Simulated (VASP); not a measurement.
Cr (space group Im-3m): computed properties

The numbers are results of PBEsol GGA, VASP's PBE PAW potentials (set 64) (plane waves; VASP), not measurements.

```json
{
 "space_group": "Im-3m (229)",
 "cell": "a = b = c = 2.8080 Å, α = β = γ = 90.00°",
 "volume_per_atom": "11.07 Å^3/atom",
 "band gap (over mesh and band path)": "none (metal, semimetal or under 0.01 eV)",
 "hill_bulk_modulus": "288 GPa",
 "hill_shear_modulus": "119 GPa",
 "Poisson's ratio": "0.318",
 "density": "7.80 g/cm³",
 "C11": "529 GPa",
 "C12": "168 GPa",
 "C44": "90.1 GPa"
}
```

```xyz
1
Lattice="-1.4040 1.4040 1.4040 1.4040 -1.4040 1.4040 1.4040 1.4040 -1.4040" Properties=species:S:1:pos:R:3 pbc="T T T"
Cr     0.0000     0.0000     0.0000
```

Chromium is antiferromagnetic at low temperature. The one-atom cell used here can't hold that order, so the volume and elastic constants are those of Cr without it.

Finite-difference elastic constants of metals are sensitive to mesh and smearing; shear constants can be off by tens of GPa.

The structure comes from a measured Cr entry (Im-3m) of the Crystallography Open Database, whose conditions weren't checked. It was relaxed first, which changed the volume by -8 %. Symmetry was kept, so distortions that lower it aren't found.
